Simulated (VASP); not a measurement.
All values below come from LDA (Ceperley-Alder, Perdew-Zunger), VASP's LDA PAW potentials (set 64) (plane waves; VASP).

Input for VASP

### INCAR
```
SYSTEM = CsCl
PREC = Accurate
ENCUT = 500
EDIFF = 1E-6
NELM = 100
ALGO = Normal
LREAL = .FALSE.
LASPH = .TRUE.
ISMEAR = 0
SIGMA = 0.05
LMAXMIX = 4
LWAVE = .FALSE.
LCHARG = .FALSE.
IBRION = 2
ISIF = 3
NSW = 40
EDIFFG = -0.02
PSTRESS = 200
```

File POSCAR:
```
CsCl
1
    3.5530075640    -0.0000000000    -0.0000000000
   -0.0000000000     3.5530075640    -0.0000000000
    0.0000000000     0.0000000000     3.5530075640
Cs Cl
1 1
Direct
  0.0000000000   0.0000000000   0.0000000000
  0.5000000000   0.5000000000   0.5000000000
```

KPOINTS:
```
Regular mesh
0
gamma
  8 8 8
0 0 0
```

POTCAR, in this order: Cs_sv Cl (LDA.64 set). Program: vasp_std.

Unless said otherwise, spin-orbit coupling is left out, though it shifts the bands of the heavy elements here.

**Question.** Estimate the energy per atom (σ→0) and band gap (on the k-mesh).

**Answer.** 
| Property | Result |
|---|---|
| energy per atom (σ→0) | -3.253 eV/atom |
| band gap (on the k-mesh) | 3.86 eV |

### OSZICAR
```
...
DAV:   6    -0.654458441543E+01    0.29667E+00   -0.53909E-01   900   0.548E+00    0.246E+00
DAV:   7    -0.650974740908E+01    0.34837E-01   -0.16114E-01  1068   0.281E+00    0.124E+00
DAV:   8    -0.650661059736E+01    0.31368E-02   -0.13572E-02   976   0.907E-01    0.843E-02
DAV:   9    -0.650633923214E+01    0.27137E-03   -0.53259E-04   992   0.183E-01    0.559E-02
DAV:  10    -0.650632316786E+01    0.16064E-04   -0.10680E-04  1016   0.770E-02    0.219E-02
DAV:  11    -0.650632283200E+01    0.33586E-06   -0.15938E-05   948   0.290E-02    0.613E-03
DAV:  12    -0.650632219588E+01    0.63613E-06   -0.27335E-06   924   0.136E-02
   1 F= -.90735646E+00 E0= -.90735646E+00  d E =-.907356E+00
```

The compound is CsCl in the CsCl type structure. It was relaxed first under an external pressure of 20 GPa. With PSTRESS set, F and E0 in the last line of OSZICAR are the cell's enthalpy, with the PV term included; the energy per atom leaves that term out.
